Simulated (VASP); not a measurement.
These are PBE GGA, VASP's PBE PAW potentials (set 64) (plane waves; VASP) values and carry that method's errors.

VASP input:

### INCAR
```
SYSTEM  =  C
PREC  =  Accurate; ENCUT  =  400; LREAL  =  .False.
LASPH  =  .True.
EDIFF  =  1E-6; NELM  =  100; ALGO  =  Normal
ISMEAR  =  0; SIGMA  =  0.05
GGA  =  PE
ISIF  =  2
LWAVE  =  .False.; LCHARG  =  .False.
```

POSCAR:
```
C
1
    2.1816330000     0.0000000000     0.0000000000
   -1.0908160000     1.8893490000     0.0000000000
    0.0000000000     0.0000000000     3.5420850000
C
2
Direct
  0.2940970000   0.6451370000   0.2509280000
  0.7059030000   0.3548630000   0.7490720000
```

File KPOINTS:
```
Automatic
0
gamma
3 3 2
```

POTCAR, in this order: C (PBE.64 set). Program: vasp_std.

At this cut-off the stress carries a Pulay error, which pulls relaxed volumes low. Gaps are read on the run's mesh, which can miss a band edge.

Problem. Estimate the energy per atom (σ→0), pressure, largest force, band gap (on the k-mesh).

Solution. 
| Property | Result |
|---|---|
| energy per atom (σ→0) | -5.230 eV/atom |
| band gap (on the k-mesh) | none (metal, semimetal or under 0.01 eV) |
| pressure | -27.49 GPa |
| largest force | 1.271 eV/Å |

File OSZICAR:
```
...
DAV:   4    -0.104741824866E+02   -0.76897E-04   -0.76897E-04   168   0.265E-01
DAV:   5    -0.104741826436E+02   -0.15700E-06   -0.15733E-06   160   0.108E-02    0.141E+00
DAV:   6    -0.104645953459E+02    0.95873E-02   -0.95736E-03   160   0.787E-01    0.779E-01
DAV:   7    -0.104618942310E+02    0.27011E-02   -0.12249E-02   160   0.908E-01    0.757E-02
DAV:   8    -0.104619681729E+02   -0.73942E-04   -0.64862E-05   160   0.867E-02    0.226E-02
DAV:   9    -0.104619773231E+02   -0.91503E-05   -0.74641E-06   160   0.274E-02    0.326E-03
DAV:  10    -0.104619772489E+02    0.74205E-07   -0.66897E-08    80   0.264E-03
   1 F= -.10461977E+02 E0= -.10460410E+02  d E =-.313525E-02
```

The structure was generated: C was put into an ordered model structure, which need not be its known phase. The cell was not relaxed at this level, atoms are displaced from their ideal sites. The k-mesh is coarse (spacing up to 1.11 per Å, 2π included), so the numbers may not be converged in it. The run is one of a series of settings (KPOINTS 3×3×2 Γ-centred mesh against the base run), some of them coarse on purpose.
